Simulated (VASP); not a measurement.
Output of a VASP run:

OUTCAR:
```
 ion  position               nearest neighbor table
   1  0.667  0.333  0.447-   2 3.16   2 3.16   2 3.16   4 3.25   4 3.25   4 3.25
   2  0.333  0.667  0.347-   1 3.16   1 3.16   1 3.16
   3  0.667  0.333  0.653-   4 3.16   4 3.16   4 3.16
   4  0.333  0.667  0.553-   3 3.16   3 3.16   3 3.16   1 3.25   1 3.25   1 3.25
  LATTYP: Found a hexagonal cell.
 ALAT       =     3.3175405433
 C/A-ratio  =     7.5367841349
 Subroutine PRICEL returns:
 Original cell was already a primitive cell.
 Subroutine GETGRP returns: Found 12 space group operations
The static configuration has the point symmetry D_3d.
The dynamic configuration has the point symmetry D_3d.
 Subroutine INISYM returns: Found 12 space group operations
 Subroutine IBZKPT returns following result:
 Found     14 irreducible k-points:

 Following reciprocal coordinates:
            Coordinates               Weight
  0.000000  0.000000  0.000000      1.000000
  0.100000  0.000000  0.000000      6.000000
  0.200000  0.000000  0.000000      6.000000
  0.300000  0.000000  0.000000      6.000000
  0.400000  0.000000  0.000000      6.000000
  0.500000  0.000000  0.000000      3.000000
  0.100000  0.100000  0.000000      6.000000
  0.200000  0.100000  0.000000     12.000000
  0.300000  0.100000  0.000000     12.000000
  0.400000  0.100000  0.000000     12.000000
  0.200000  0.200000  0.000000      6.000000
  0.300000  0.200000  0.000000     12.000000
  0.400000  0.200000  0.000000      6.000000
  0.300000  0.300000  0.000000      6.000000
   k-points           NKPTS =     14   k-points in BZ     NKDIM =     14   number of bands    NBANDS=     26
   number of dos      NEDOS =    301   number of ions     NIONS =      4
   total plane-waves  NPLWV =  32256
   dimension x,y,z NGX =    16 NGY =   16 NGZ =  126
   dimension x,y,z NGXF=    32 NGYF=   32 NGZF=  252
   ions per type =               4
   PREC   = normal    normal or accurate (medium, high low for compatibility)
   ISTART =      1    job   : 0-new  1-cont  2-samecut
   ICHARG =      0    charge: 1-file 2-atom 10-const
   ISPIN  =      1    spin polarized calculation?
   LNONCOLLINEAR =      F non collinear calculations
   LSORBIT =      F    spin-orbit coupling
   INIWAV =      1    electr: 0-lowe 1-rand  2-diag
   ENCUT  =  400.0 eV  29.40 Ry    5.42 a.u.   5.41  5.41 40.77*2*pi/ulx,y,z
   NELM   =    100;   NELMIN=  4; NELMDL=  0     # of ELM steps
   EDIFF  = 0.1E-05   stopping-criterion for ELM
   LREAL  =      F    real-space projection
   NLSPLINE    = F    spline interpolate recip. space projectors
   LMAXMIX     =    4 max onsite mixed and CHGCAR
   VOSKOWN=      0    Vosko Wilk Nusair interpolation
   EDIFFG = 0.1E-04   stopping-criterion for IOM
   NSW    =      0    number of steps for IOM
   NBLOCK =      1;   KBLOCK =      1    inner block; outer block
   IBRION =     -1    ionic relax: 0-MD 1-quasi-New 2-CG
   NFREE  =      0    steps in history (QN), initial steepest desc. (CG)
   ISIF   =      2    stress and relaxation
   ISYM   =      2    0-nonsym 1-usesym 2-fastsym
   TEIN   =    0.0    initial temperature
   TEBEG  =    0.0;   TEEND  =   0.0 temperature during run
   SMASS  =  -3.00    Nose mass-parameter (am)
   PSTRESS=    0.0 pullay stress
   NELECT =      44.0000    total number of electrons
   EFERMI =   0.00;   METHOD = LEGACY
   ISMEAR =     1;   SIGMA  =   0.10  broadening in eV -4-tet -1-fermi 0-gaus
   IALGO  =     38    algorithm
   LDIAG  =      T    sub-space diagonalisation (order eigenvalues)
   IMIX   =      4    mixing-type and parameters
     AMIX     =   0.40;   BMIX     =  1.00
     AMIX_MAG =   1.60;   BMIX_MAG =  1.00
     AMIN     =   0.10
   GGA     = PE    functional components
   VOSKOWN =     0    Vosko Wilk Nusair interpolation
   LHFCALC =     F    Hartree Fock is set to
   LHFONE  =     F    Hartree Fock one center treatment
   AEXX    =    0.0000 exact exchange contribution
   IVDW    =     0    specifies the selected vdW correction
   LEPSILON=     F    determine dielectric tensor
...
```

**OSZICAR**
```
       N       E                     dE             d eps       ncg     rms          rms(c)
DAV:   1    -0.234875716528E+02   -0.23488E+02   -0.11427E-02  1232   0.479E-01    0.234E-01
DAV:   2    -0.235264134440E+02   -0.38842E-01   -0.26419E-01  1216   0.243E+00    0.123E+00
DAV:   3    -0.234846554580E+02    0.41758E-01   -0.17568E-01  1232   0.191E+00    0.425E-02
DAV:   4    -0.234851830906E+02   -0.52763E-03   -0.44060E-03  1110   0.369E-01    0.337E-02
DAV:   5    -0.234851658809E+02    0.17210E-04   -0.25278E-04   832   0.769E-02    0.189E-02
DAV:   6    -0.234851562383E+02    0.96426E-05   -0.40974E-05   768   0.337E-02    0.879E-03
DAV:   7    -0.234851539072E+02    0.23311E-05   -0.79386E-06   768   0.165E-02    0.417E-03
DAV:   8    -0.234851547963E+02   -0.88917E-06   -0.36109E-06   744   0.174E-02
   1 F= -.23485155E+02 E0= -.23485122E+02  d E =-.979620E-04
```

**OUTCAR**
```
------------------------ aborting loop because EDIFF is reached ----------------------------------------
  FORCE on cell =-STRESS in cart. coord.  units (eV):
  Direction    XX          YY          ZZ          XY          YZ          ZX
  --------------------------------------------------------------------------------------
  Total       -0.7591314     -0.7591314     -0.3263576      0.0000000      0.0000000      0.0000000
  in kB       -5.1034297     -5.1034294     -2.1940117      0.0000000      0.0000000      0.0000000
  external PRESSURE =      -4.1336236 kB  Pullay stress =       0.0000000 kB
  volume of cell :      238.32
      direct lattice vectors                 reciprocal lattice vectors
     3.317540543  0.000000000  0.000000000     0.301428117  0.174029610  0.000000000
    -1.658770272  2.873074302  0.000000000     0.000000000  0.348059220  0.000000000
     0.000000000  0.000000000 25.003586934     0.000000000  0.000000000  0.039994262
 POSITION                                       TOTAL-FORCE (eV/Angst)
 -----------------------------------------------------------------------------------
      1.65877      0.95769     11.18605         0.000000     -0.000000      0.019225
     -0.00000      1.91538      8.66957         0.000000     -0.000000      0.026807
      1.65877      0.95769     16.33402        -0.000000      0.000000     -0.026807
     -0.00000      1.91538     13.81753        -0.000000      0.000000     -0.019225
 -----------------------------------------------------------------------------------
    total drift:                                0.000000      0.000000      0.000000
  FREE ENERGIE OF THE ION-ELECTRON SYSTEM (eV)
  ---------------------------------------------------
  free  energy   TOTEN  =       -23.4851547963 eV

  energy  without entropy=      -23.4850568344  energy(sigma->0) =      -23.48512214

 total charge

# of ion       s       p       d       tot
------------------------------------------
    1        2.271   6.110   0.994   9.376
    2        2.286   6.060   1.013   9.358
    3        2.286   6.060   1.013   9.358
    4        2.271   6.110   0.994   9.376
--------------------------------------------------
tot          9.114  24.340   4.014  37.468
```
(Selected blocks of OUTCAR.)

POSCAR:
```
Sc(001) slab
1
    3.3175405433     0.0000000000     0.0000000000
   -1.6587702717     2.8730743019     0.0000000000
    0.0000000000     0.0000000000    25.0035869337
Sc
4
Direct
  0.6666670000   0.3333330000   0.4473779078
  0.3333330000   0.6666670000   0.3467330633
  0.6666670000   0.3333330000   0.6532669367
  0.3333330000   0.6666670000   0.5526220922
```

Write an INCAR and KPOINTS that could have produced this output.

One answer among several that fit: the input of the run itself, PBE GGA, plane waves, VASP's PBE PAW potentials (set 64).

**INCAR**
```
SYSTEM  =  Sc(001) slab
PREC  =  Normal; ENCUT  =  400; LREAL  =  .FALSE.
LASPH  =  .TRUE.
EDIFF  =  1E-6; NELM  =  100; NELMIN  =  4
ALGO  =  Normal; LMAXMIX  =  4
ISMEAR  =  1; SIGMA  =  0.1
GGA  =  PE
LWAVE  =  .FALSE.; LCHARG  =  .FALSE.; LORBIT  =  11
LVHAR  =  .TRUE.
DIPOL  =  0.5 0.5 0.5
LDIPOL  =  .TRUE.; IDIPOL  =  3
```

### KPOINTS
```
kpoints
0
Gamma
  10 10 1
```

POTCAR, in this order: Sc_sv (PBE.64 set). Program: vasp_std. Read from the step before: WAVECAR.

The cell is a thin slab with vacuum, built from Sc (hcp): (001) face.
